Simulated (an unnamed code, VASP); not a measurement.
# Ta (Ta wire along [110], 4 atoms a period): VASP beside the unnamed code, part 2 of 2

Wanted: the spread between two codes on one cell, functional and k mesh. Of the first pair: The structure shown is the start of the unnamed-code relaxation below; VASP solves that cell, so the two are compared at the walk's first step.

VASP 6.6.1 and the unnamed code.

So far: The starting structure; the unnamed code: relaxation, PBE; VASP: single point, PBE, start cell, pair 1.

## Step 3: VASP: single point, PBE, start cell, pair 1 (continued)

Level of this step: PBE; plane waves and PAW (Ta_pv) (VASP).

Numbers of over 12 decimals in the logs are rounded to 6 here.

OUTCAR, selected parts (step 3):

```text
ion  position               nearest neighbor table
   1  0.402  0.372  0.000-   3 2.88   4 2.88   3 2.88   2 3.32   2 3.32
   2  0.402  0.628  0.500-   4 2.88   3 2.88   4 2.88   1 3.32   1 3.32
   3  0.598  0.372  0.500-   1 2.88   2 2.88   1 2.88   4 3.32   4 3.32
   4  0.598  0.628  0.000-   2 2.88   1 2.88   2 2.88   3 3.32   3 3.32

  LATTYP: Found a simple orthorhombic cell.
 ALAT       =     4.6951890000
 B/A-ratio  =     1.8018443986
 C/A-ratio  =     1.9483773710

 Subroutine GETGRP returns: Found  8 space group operations
 (whereof  2 operations were pure point group operations)

The static configuration has the point symmetry C_1h.
 The point group associated with its full space group is D_2h.

 Found     10 irreducible k-points:

   k-points           NKPTS =     10   k-points in BZ     NKDIM =     10   number of bands    NBANDS=     28

   dimension x,y,z NGX =    56 NGY =   60 NGZ =   32
   dimension x,y,z NGXF=   112 NGYF=  120 NGZF=   64

   ENCUT  =  400.0 eV  29.40 Ry    5.42 a.u.  13.80 14.92  7.66*2*pi/ulx,y,z

   NELECT =      44.0000    total number of electrons

 k-points in reciprocal lattice and weights: Automatic mesh
   0.00000000  0.00000000  0.00000000       0.056
   0.00000000  0.00000000  0.05555556       0.111
   0.00000000  0.00000000  0.11111111       0.111
   0.00000000  0.00000000  0.16666667       0.111
   0.00000000  0.00000000  0.22222222       0.111
   0.00000000  0.00000000  0.27777778       0.111
   0.00000000  0.00000000  0.33333333       0.111
   0.00000000  0.00000000  0.38888889       0.111
   0.00000000  0.00000000  0.44444444       0.111
   0.00000000  0.00000000  0.50000000       0.056

 average (electrostatic) potential at core
       1 -44.5721       2 -44.5721       3 -44.5721       4 -44.5721

 E-fermi :  -1.1999

 k-point     1 :       0.0000    0.0000    0.0000
  band No.  band energies     occupation
    ...
     19      -1.9677      2.00000
     20      -1.6607      1.99980
     21      -1.4656      1.99020
     22      -1.4455      1.98538
     23      -1.4152      1.97338
     24      -0.9609      0.01664
     25      -0.5804      0.00001
     26      -0.4848      0.00000
     27      -0.3917      0.00000
     28       0.0271      0.00000

 k-point     2 :       0.0000    0.0000    0.0556
  band No.  band energies     occupation
    ...
     19      -1.9578      2.00000
     20      -1.6856      1.99988
     21      -1.5682      1.99874
     22      -1.3722      1.93823
     23      -1.3080      1.79364
     24      -0.9667      0.01870
     25      -0.5932      0.00001
     26      -0.5068      0.00000
     27      -0.4260      0.00000
     28       0.0644      0.00000

 k-point     3 :       0.0000    0.0000    0.1111
  band No.  band energies     occupation
    ...
     18      -2.3054      2.00000
     19      -1.9248      2.00000
     20      -1.7533      1.99997
     21      -1.6439      1.99972
     22      -1.2576      1.52036
     23      -1.1328      0.41405
     24      -0.9929      0.03137
     25      -0.6219      0.00002
     26      -0.5525      0.00000
     27      -0.5108      0.00000
    ...

  Total       -5.7020816    -14.1954255    -20.7721234      0.0000000      0.0000000      0.0000000
  in kB      -25.1416870    -62.5906409    -91.5886967      0.0000000      0.0000000      0.0000000
  external PRESSURE =     -59.7736749 kB  Pullay stress =       0.0000000 kB

  energy-cutoff  :      400.00
  volume of cell :      363.37
      direct lattice vectors                 reciprocal lattice vectors
     8.460000000  0.000000000  0.000000000     0.118203310  0.000000000  0.000000000
     0.000000000  9.148000000  0.000000000     0.000000000  0.109313511  0.000000000
     0.000000000  0.000000000  4.695189000     0.000000000  0.000000000  0.212983971

 POSITION                                       TOTAL-FORCE (eV/Angst)
 -----------------------------------------------------------------------------------
      3.40000      3.40000      0.00000         1.802296      3.148291      0.000000
      3.40000      5.74759      2.34760         1.802296     -3.148291      0.000000
      5.06000      3.40000      2.34760        -1.802296      3.148291     -0.000000
      5.06000      5.74759      0.00000        -1.802296     -3.148291     -0.000000
 -----------------------------------------------------------------------------------
    total drift:                                0.000000     -0.000001     -0.000324

  FREE ENERGIE OF THE ION-ELECTRON SYSTEM (eV)
  ---------------------------------------------------
  free  energy   TOTEN  =       -33.5160805572 eV

  energy  without entropy=      -33.4719697394  energy(sigma->0) =      -33.49402515

 total charge
# of ion       s       p       d       tot
------------------------------------------
    1        0.407   6.000   2.233   8.640
    2        0.407   6.000   2.233   8.640
    3        0.407   6.000   2.233   8.640
    4        0.407   6.000   2.233   8.640
--------------------------------------------------
tot          1.627  24.002   8.931  34.560

[... 3 further parts left out ...]
```

## Step 4: Comparison

Known differences besides the potentials themselves: the data sets hold 52 valence electrons in the unnamed code (on its default PAW (the set named soft_2) files) and 44 in VASP; the cutoff is 420 eV in the unnamed code and 400 eV in VASP. Total energies have different zeros and are not compared.

Forces (eV/Å; atoms numbered as in POSCAR):

| atom | unnamed code x, y, z | VASP x, y, z |
| --- | --- | --- |
| Ta1 | 1.793, 3.138, 0.000 | 1.802, 3.148, 0.000 |
| Ta2 | 1.793, -3.138, 0.000 | 1.802, -3.148, 0.000 |
| Ta3 | -1.793, 3.138, 0.000 | -1.802, 3.148, 0.000 |
| Ta4 | -1.793, -3.138, 0.000 | -1.802, -3.148, 0.000 |

The forces differ by 8.1 meV/Å r.m.s., which is 0.4 % of the r.m.s. force of 2.094 eV/Å (both taken over all components).

## Step 5: unnamed code: relaxation, PBE

This run makes the geometry at which the two programs are then compared. The cell compared in this pair holds 244.25 Å³, against 363.37 Å³ for the pair before.

The structure compared here is the end of the unnamed-code relaxation.

This is the run of step 2 again, met here at its other cell.

## Step 6: VASP: single point, PBE, cell relaxed in part, pair 2

The same cell, functional, mesh and smearing now go to VASP, with its own data sets.

File INCAR:

```
SYSTEM = Ta
PREC = Accurate
ENCUT = 500
EDIFF = 1E-06
NELM = 120
ISMEAR = -1
SIGMA = 0.05
LREAL = .FALSE.
ALGO = Normal
GGA = PE
NBANDS = 28
LASPH = .TRUE.
LORBIT = 11
LWAVE = .FALSE.
LCHARG = .FALSE.
ISIF = 2
GGA_COMPAT = .FALSE.
KPAR = 2
```

File POSCAR:

```
Ta
1.0
    8.4600000000      0.0000000000      0.0000000000
    0.0000000000      9.1480000000      0.0000000000
    0.0000000000      0.0000000000      3.1559949166
Ta
4
Direct
    0.3747453156      0.3843827775      0.0000000000
    0.3747453156      0.6155728975      0.5000000000
    0.6252546844      0.3843827775      0.5000000000
    0.6252546844      0.6155728975      0.0000000000
```

File KPOINTS:

```
Automatic mesh
0
Gamma
1 1 18
0 0 0
```

Potentials, in the order of the species: Ta_pv (PBE family, release 64).

Launch:

```console
mpirun -np 2 vasp_std
```

Log:

```text
[... set-up lines as in an earlier step ...]
 entering main loop
       N       E                     dE             d eps       ncg     rms          rms(c)
DAV:   1     0.300101465255E+03    0.30010E+03   -0.23977E+04   736   0.128E+03
DAV:   2    -0.276039342410E+02   -0.32771E+03   -0.31914E+03   692   0.321E+02
DAV:   3    -0.448974753095E+02   -0.17294E+02   -0.16850E+02   740   0.610E+01
DAV:   4    -0.455644765979E+02   -0.66700E+00   -0.64995E+00   808   0.101E+01
[...]
DAV:  14    -0.393522393079E+02   -0.41712E-03   -0.25444E-04   620   0.878E-02    0.471E-03
DAV:  15    -0.393522355227E+02    0.37852E-05   -0.15783E-05   792   0.169E-02    0.302E-03
DAV:  16    -0.393522347416E+02    0.78108E-06   -0.28157E-06   524   0.752E-03
   1 F= -.39352235E+02 E0= -.39333898E+02  d E =-.366736E-01
```

Hardware: 2 MPI ranks of Intel Xeon Platinum 8488C (Sapphire Rapids), shared host.

Parts of OUTCAR (step 6):

```text
  Total        0.6509771      0.4303575      0.0411656      0.0000000      0.0000000     -0.0000000
  in kB        4.2701535      2.8229755      0.2700300      0.0000000      0.0000000     -0.0000000
  external PRESSURE =       2.4543863 kB  Pullay stress =       0.0000000 kB

 POSITION                                       TOTAL-FORCE (eV/Angst)
 -----------------------------------------------------------------------------------
      3.17035      3.51633      0.00000        -0.010039     -0.009677      0.000000
      3.17035      5.63126      1.57800        -0.010039      0.009677      0.000000
      5.28965      3.51633      1.57800         0.010039     -0.009677     -0.000000
      5.28965      5.63126      0.00000         0.010039      0.009677      0.000000
 -----------------------------------------------------------------------------------
    total drift:                                0.000000     -0.000000     -0.000000

  FREE ENERGIE OF THE ION-ELECTRON SYSTEM (eV)
  ---------------------------------------------------
  free  energy   TOTEN  =       -39.3522347416 eV

  energy  without entropy=      -39.3155611393  energy(sigma->0) =      -39.33389794

[... 1 part as in an earlier step ...]

[... 2 further parts left out ...]
[key lines of the parts left out:]
E-fermi :  -0.2635
```

## Step 7: Comparison

What differs besides the data sets and the points named for the pairs above, as far as they apply: the data sets hold 52 valence electrons in the unnamed code (on its default PAW (the set named soft_2) files) and 44 in VASP; the cutoff is 420 eV in the unnamed code and 500 eV in VASP; the unnamed code's pressure holds a Pulay correction, VASP's none. Total energies have different zeros and are not compared.

Compared:

| quantity | unnamed code | VASP | difference |
| --- | --- | --- | --- |
| pressure (GPa) | 0.22 | 0.25 | -0.03 |

The largest component of a force difference here is 12 meV/Å.

## Step 8: What came out

```
r.m.s. force difference (single point, PBE, start cell, pair 1)           : 0.38 % of the r.m.s. force
difference in pressure (single point, PBE, cell relaxed in part, pair 2)  : -0.028 GPa
r.m.s. force difference (single point, PBE, cell relaxed in part, pair 2) : 9.7 meV/Å
```

In words: The r.m.s. force difference is 9.7 meV/Å (single point, PBE, cell relaxed in part, pair 2), within the 12 meV/Å picked in this series as the mark of a large difference. The data sets hold unlike numbers of valence electrons (52 in the unnamed code and 44 in VASP), so part of the differences may come from the potentials. Such differences can come from data sets, numerical settings and the points named under the comparisons, not from the functional's error against experiment.

[Lines on the potential files, build, host, timing and source positions are cut from VASP's logs without a mark.]

[Logs are printed without paths, hosts, clocks, repeated set-up lines and the standing remarks that a program may print on its own settings, such as how far it seeks lower states.]

[Hosts, paths, dates, database ids (printed as entryN), source tags and the programs' standing remarks are cut or masked in the printed files.]

[VASP runs that did not converge can be left out without a line of their own.]
